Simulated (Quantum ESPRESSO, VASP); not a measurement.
# One structure in several programs: HoRu3C (Pm-3m, 5 atoms in the cell)

Self-consistent single point, at a second geometry (lattice scaled by 0.98). First geometry:

```xyz
5
Lattice="4.0323 0.0000 0.0000 0.0000 4.0323 0.0000 0.0000 0.0000 4.0323" Properties=species:S:1:pos:R:3 pbc="T T T"
Ho     2.0162     2.0162     2.0162
Ru     2.0162     0.0000     0.0000
Ru     0.0000     2.0162     0.0000
Ru     0.0000     0.0000     2.0162
C      0.0000     0.0000     0.0000
```
Moments meant for the start (each program seeds them in its own way; μB, in the order of the atoms Ho Ru Ru Ru C): 4.0 0.0 0.0 0.0 0.0.

Shared settings, as Quantum ESPRESSO writes them: occupations = smearing; smearing = gaussian; degauss = 0.0073499 Ry; nspin = 2; K_POINTS = automatic 7 7 7 0 0 0. Potentials and cutoffs stand in the table.

```csv
code,model,ΔF from the first geometry (meV/atom),pressure (GPa),size of the net moment (μB/atom),cutoff
Quantum ESPRESSO,"PBEsol, SSSP 1.1.2 efficiency (PBE) pseudopotentials",105.5,32.55,0.88,60 Ry
VASP,"PBEsol, VASP's PBE PAW potentials (set 64)",107.2,32.52,0.89,400 eV
```

For VASP (by 1.0 GPa) the energy change implies a higher mean pressure, against the two pressures, than for Quantum ESPRESSO. The cause is open. VASP's smearing entropy term (TS) falls from 0.072 to 0.029 eV per cell on compression, while Quantum ESPRESSO's hardly changes, so VASP's two runs may sit in different f-electron states, and its ΔF may then include a change of state. Finite-basis (Pulay) stress can also play a part.

On Quantum ESPRESSO's run: spin-orbit coupling is off. With one magnetic atom in the cell only a parallel order is possible. With U or open f shells several self-consistent states can exist. The f electrons are in the valence without U or exact exchange, which can misplace them near the Fermi level. Spin-orbit terms, which matter for f shells, are left out.

The spread over the programs that give each value: ΔF from the first geometry within 1.7 meV/atom; pressure within 0.03 GPa; size of the net moment within 0.01 μB/atom.

No cutoff test and no search for other f-electron states was made, so the close agreement of the two programs doesn't show that they reached the same state.

The starting cell comes from a database of computed structures (which also holds hypothetical and non-ambient phases and stackings), without a prior relaxation at this level. Its lattice was rescaled by a random factor within 2.5 % of one. For this run, on top of that: lattice scaled by 0.98.

Left out of this page: unnamed code (unsound by tests on forces, stress, charge or solver warnings).
